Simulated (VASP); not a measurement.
Level of theory: HSE06 screened hybrid, VASP's PBE PAW potentials (set 64) (plane waves; VASP).

A VASP calculation is set up with these files.

INCAR:
```
! general
SYSTEM  =In32P31
PREC    =Normal
ENCUT   =400   ! plane-wave cut-off (eV)
LREAL   =Auto
LASPH   =T   ! aspherical one-centre terms
ISYM    =0
NELECT  =252.0

! electronic loop
EDIFF   =1E-5   ! SCF stop (eV)
NELM    =50   ! most electronic steps
NELMIN  =4
ALGO    =Normal
LMAXMIX =4

! smearing
ISMEAR  =0   ! Gaussian
SIGMA   =0.05   ! width (eV)

! functional
GGA     =PE   ! PBE
LHFCALC =T
AEXX    =0.25
HFSCREEN=0.2
PRECFOCK=Fast

! spin
ISPIN   =2
MAGMOM  =63*0.0317
NUPDOWN =2

! ions
ISIF    =0

! output
LWAVE   =F
LCHARG  =F
LORBIT  =10
```

### POSCAR
```
In32P31
1
   11.9995217332     0.0000000000     0.0000000000
    0.0000000000    11.9995217332     0.0000000000
    0.0000000000     0.0000000000    11.9995217332
In P
32 31
Direct
  0.4996416037   0.0011971383   0.0014032592
  0.7502262968   0.2498713396   0.9991510532
  0.7489799845   0.9988220308   0.2496484870
  0.0003879841   0.9995328921   0.9998867247
  0.2508788030   0.2502404893   0.0005782564
  0.4994453557   0.5005904431   0.9992556998
  0.7496191412   0.7491382971   0.0007405821
  0.2511627401   0.0012836950   0.2497350436
  0.5052660671   0.2552854219   0.2547634709
  0.7445090992   0.4936461041   0.2554930357
  0.4996031818   0.9991420355   0.4990538319
  0.7508350996   0.2495562732   0.5008512862
  0.7504330852   0.0003373724   0.7493738475
  0.9985894052   0.5003632003   0.0013496358
  0.2498679427   0.7498845186   0.9999150361
  0.0012035300   0.2509019873   0.2494629136
  0.2497095415   0.5007904232   0.2498780604
  0.4994260221   0.7499652269   0.2496822228
  0.9992230505   0.0005160152   0.5007256796
  0.2494137205   0.2501019397   0.5003899658
  0.5066234699   0.4930391496   0.4939052725
  0.7498446410   0.7505010113   0.5001231706
  0.2501098086   0.9995484257   0.7503394324
  0.4994087955   0.2508565504   0.7508896675
  0.7491339631   0.5006692603   0.7508901533
  0.9985599392   0.7490723928   0.2499537926
  0.0010725687   0.5006697452   0.4991037992
  0.2509623444   0.7493540061   0.4995269639
  0.9996724058   0.2493351657   0.7495585418
  0.2510327174   0.5002241714   0.7484487531
  0.4999667295   0.7490811333   0.7483516234
  0.0003684751   0.7498390526   0.7503271377
  0.6262018076   0.1265337925   0.1263033553
  0.8736243876   0.3736325236   0.1261799304
  0.8736192269   0.1264291181   0.3734807538
  0.1257037447   0.1250962214   0.1248264651
  0.3763000686   0.3759626499   0.1264653367
  0.6243620094   0.6232093030   0.1265046435
  0.8747194967   0.8744912590   0.1249629879
  0.3766067435   0.1268792390   0.3759235183
  0.8731630680   0.6234819210   0.3758756140
  0.6235242193   0.1263031033   0.6236599935
  0.8739432555   0.3766135393   0.6238401644
  0.8750472715   0.1246369146   0.8744885906
  0.1243162457   0.6251705471   0.1252377764
  0.3749673514   0.8753615365   0.1251841985
  0.1256900783   0.3752876709   0.3749113156
  0.3767851273   0.6232895122   0.3747804858
  0.6246042652   0.8742636310   0.3748131074
  0.1249098876   0.1247992535   0.6250292488
  0.3762105092   0.3738543035   0.6236380647
  0.6260070683   0.6236422449   0.6233781301
  0.8749127814   0.8747080781   0.6250737751
  0.3751628026   0.1249254566   0.8755972626
  0.6248086737   0.3751690674   0.8754156694
  0.8749283167   0.6249490475   0.8756366521
  0.1247478205   0.8753915176   0.3743746703
  0.1256094514   0.6252695615   0.6246356313
  0.3750575787   0.8746790504   0.6246052876
  0.1248583888   0.3760724677   0.8750339458
  0.3748756382   0.6252803952   0.8740398796
  0.6241187589   0.8752464192   0.8749209834
  0.1252914441   0.8745567462   0.8751581618
```

**KPOINTS**
```
Automatic mesh
0
Gamma
1 1 1
0 0 0
```

POTCAR, in this order: In P (PBE.64 set). Program: vasp_gam. Read from the step before: WAVECAR.

Output of the run:

File OSZICAR:
```
       N       E                     dE             d eps       ncg     rms          rms(c)
DAV:   1    -0.302158149578E+03   -0.30216E+03   -0.14587E+01   636   0.706E+00    0.121E+01
DAV:   2    -0.302359940374E+03   -0.20179E+00   -0.74122E-01   738   0.139E+00    0.825E+00
DAV:   3    -0.302330545490E+03    0.29395E-01   -0.74835E-02   714   0.479E-01    0.486E+00
DAV:   4    -0.302313182254E+03    0.17363E-01   -0.37782E-02   745   0.304E-01    0.266E+00
DAV:   5    -0.302307444972E+03    0.57373E-02   -0.84216E-03   736   0.131E-01    0.145E+00
DAV:   6    -0.302305174781E+03    0.22702E-02   -0.21478E-03   720   0.617E-02    0.790E-01
DAV:   7    -0.302304436284E+03    0.73850E-03   -0.13276E-03   721   0.456E-02    0.415E-01
DAV:   8    -0.302304252066E+03    0.18422E-03   -0.93017E-04   744   0.339E-02    0.217E-01
DAV:   9    -0.302304236357E+03    0.15708E-04   -0.76688E-04   737   0.295E-02    0.114E-01
DAV:  10    -0.302304268395E+03   -0.32037E-04   -0.64174E-04   729   0.267E-02    0.644E-02
DAV:  11    -0.302304305339E+03   -0.36944E-04   -0.50420E-04   752   0.235E-02    0.457E-02
DAV:  12    -0.302304334106E+03   -0.28767E-04   -0.38127E-04   697   0.206E-02    0.380E-02
DAV:  13    -0.302304353648E+03   -0.19542E-04   -0.28146E-04   736   0.183E-02    0.335E-02
DAV:  14    -0.302304365875E+03   -0.12227E-04   -0.19789E-04   674   0.157E-02    0.292E-02
DAV:  15    -0.302304372948E+03   -0.70728E-05   -0.13438E-04   640   0.134E-02    0.254E-02
DAV:  16    -0.302304376772E+03   -0.38241E-05   -0.87642E-05   626   0.112E-02
   1 F= -.30230438E+03 E0= -.30230438E+03  d E =-.176934E-05  mag=     2.0000
```

### OUTCAR
```
------------------------ aborting loop because EDIFF is reached ----------------------------------------
  volume of cell :     1727.79
      direct lattice vectors                 reciprocal lattice vectors
    11.999521733  0.000000000  0.000000000     0.083336655  0.000000000  0.000000000
     0.000000000 11.999521733  0.000000000     0.000000000  0.083336655  0.000000000
     0.000000000  0.000000000 11.999521733     0.000000000  0.000000000  0.083336655
  FREE ENERGIE OF THE ION-ELECTRON SYSTEM (eV)
  ---------------------------------------------------
  free  energy   TOTEN  =      -302.3043767721 eV

  energy  without entropy=     -302.3043750027  energy(sigma->0) =     -302.30437589

  exchange ACFDT corr.  =         0.00000000  see jH, gK, PRB 81, 115126

 total charge

# of ion       s       p       d       tot
------------------------------------------
    1        1.187   1.408   0.234   2.830
    2        1.187   1.428   0.239   2.854
    3        1.189   1.425   0.238   2.852
    4        1.188   1.410   0.234   2.833
    5        1.186   1.402   0.232   2.820
    6        1.190   1.425   0.238   2.852
    7        1.185   1.404   0.233   2.822
    8        1.188   1.405   0.233   2.826
    9        1.212   1.162   0.168   2.542
   10        1.259   1.168   0.162   2.589
   11        1.190   1.426   0.239   2.855
   12        1.216   1.212   0.180   2.609
   13        1.187   1.402   0.232   2.822
   14        1.183   1.414   0.236   2.833
   15        1.186   1.415   0.236   2.837
   16        1.187   1.425   0.238   2.850
   17        1.189   1.428   0.239   2.855
   18        1.186   1.430   0.239   2.856
   19        1.187   1.401   0.232   2.820
   20        1.187   1.430   0.240   2.857
   21        1.286   1.163   0.157   2.606
   22        1.187   1.433   0.240   2.860
   23        1.188   1.412   0.235   2.835
   24        1.187   1.426   0.239   2.852
   25        1.189   1.425   0.238   2.852
   26        1.187   1.407   0.234   2.828
   27        1.190   1.424   0.238   2.852
   28        1.185   1.407   0.234   2.826
   29        1.186   1.400   0.231   2.817
   30        1.182   1.414   0.236   2.832
   31        1.185   1.410   0.235   2.829
   32        1.186   1.414   0.236   2.836
   33        1.033   1.474   0.000   2.506
   34        1.031   1.478   0.000   2.509
   35        1.034   1.472   0.000   2.506
   36        1.030   1.484   0.000   2.515
   37        1.034   1.470   0.000   2.504
   38        1.036   1.469   0.000   2.505
   39        1.030   1.484   0.000   2.514
   40        1.035   1.471   0.000   2.505
   41        1.037   1.469   0.000   2.506
   42        1.034   1.472   0.000   2.506
   43        1.035   1.471   0.000   2.505
   44        1.031   1.485   0.000   2.515
   45        1.029   1.485   0.000   2.515
   46        1.029   1.485   0.000   2.514
   47        1.033   1.485   0.000   2.518
   48        1.037   1.469   0.000   2.506
   49        1.033   1.485   0.000   2.518
   50        1.030   1.485   0.000   2.515
   51        1.033   1.477   0.000   2.510
   52        1.036   1.471   0.000   2.507
   53        1.029   1.485   0.000   2.514
   54        1.030   1.484   0.000   2.515
   55        1.033   1.485   0.000   2.518
   56        1.030   1.485   0.000   2.515
   57        1.036   1.467   0.000   2.502
   58        1.030   1.485   0.000   2.515
   59        1.030   1.485   0.000   2.515
   60        1.035   1.469   0.000   2.504
   61        1.030   1.485   0.000   2.515
   62        1.035   1.467   0.000   2.503
   63        1.033   1.485   0.000   2.518
--------------------------------------------------
tot         70.220  90.174   7.274 167.668

 magnetization (x)

# of ion       s       p       d       tot
------------------------------------------
    1        0.005   0.001   0.001   0.006
    2        0.020  -0.001   0.000   0.019
    3        0.023   0.000   0.000   0.023
    4        0.019  -0.000  -0.001   0.018
    5        0.004  -0.000   0.000   0.003
    6        0.024   0.000  -0.000   0.024
    7        0.006   0.005   0.001   0.012
    8        0.006  -0.001   0.000   0.005
    9       -0.004   0.003   0.003   0.001
   10        0.092   0.087   0.001   0.180
   11        0.024   0.000  -0.000   0.024
   12       -0.004  -0.003   0.002  -0.004
   13        0.005  -0.001   0.000   0.005
   14        0.003   0.008   0.003   0.015
   15        0.016  -0.001  -0.000   0.015
   16        0.020  -0.000   0.000   0.021
   17        0.022   0.001  -0.000   0.023
   18        0.020   0.001   0.001   0.022
   19        0.006  -0.001   0.001   0.006
   20        0.019   0.000   0.000   0.020
   21        0.142   0.118  -0.000   0.260
   22        0.019   0.001   0.001   0.021
...
```
(Selected blocks of OUTCAR.)

The cell is charged, with a uniform compensating background. The supercell is sampled at Γ alone, which is coarse: total energies, pressure and levels can be off, energies of defects by several tenths of an eV.

The cell is a supercell with a defect, built from InP (zinc blende): vac_P, charge -1. NUPDOWN holds the total moment at 2 μB (a triplet), so the moment is set, not found. The lowest empty spin-down level (4.16 eV) lies below the highest filled spin-up level (4.20 eV), so this needn't be the ground state; a singlet run would have to be compared. The cell's shape comes from a PBE relaxation.
